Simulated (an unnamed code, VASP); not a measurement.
# WSeS: VASP beside the unnamed code

```
W S Se
1.0
     3.26400    0.00000    0.00000
    -1.63200    2.82671    0.00000
     0.00000    0.00000   32.00000
W S Se
1 1 1
Direct
  0.00000 0.00000 0.50169
  0.33333 0.66667 0.54738
  0.33333 0.66667 0.45079
```

Alike in both runs: task single point; functional PBE; dispersion D3(BJ); k mesh 12 × 12 × 1; occupations gaussian, width 0.02 eV; no spin polarisation.

```csv
,VASP,unnamed code
version,VASP 6.6.1,unnamed code
potentials or method,"VASP PAW PBE potentials, release 64 (W_sv, S, Se)","scalar-relativistic, plane waves, PAW"
plane-wave cutoff (eV),520,420
valence electrons in the cell,26,36
```

|  | VASP | unnamed code | unnamed code less VASP |
| --- | --- | --- | --- |
| gap on the k mesh at the Fermi level (eV) | 1.17 | 1.17 | -0.007 |
| least direct gap on the mesh (eV) | 1.49 | 1.49 | +0.001 |
| rms of the force components (eV/Å) | 0.673 | 0.657 | -0.0161 |

Atom by atom the forces differ by 0.025 eV/Å (rms over components). With one functional, cell and mesh, what is left measures potentials, basis and numerics. The two sets of potentials don't hold the same shells in valence.

Caveats: spin-orbit coupling is left out, which moves the levels of the heavy elements.

Time and hardware:

|  | VASP | unnamed code |
| --- | --- | --- |
| wall time | not given | 14 s |
| run on | 1 core | 1 thread |
| processor | AMD EPYC 7R13 (Zen 3) | Intel Xeon Platinum 8375C (Ice Lake) |
| launch command | `mpirun -np 1 vasp_std > vasp.out` | `dft run input.yaml --threads 1 --pin off --max-ram 3072MiB --backend cpu --events-out ev --progress --plain --runs-dir out` |

Each time is that of a single run on a shared host, so it is rough. A run may also have computed things that aren't shown. The unnamed code was a development build. These times show the scale of the cost.
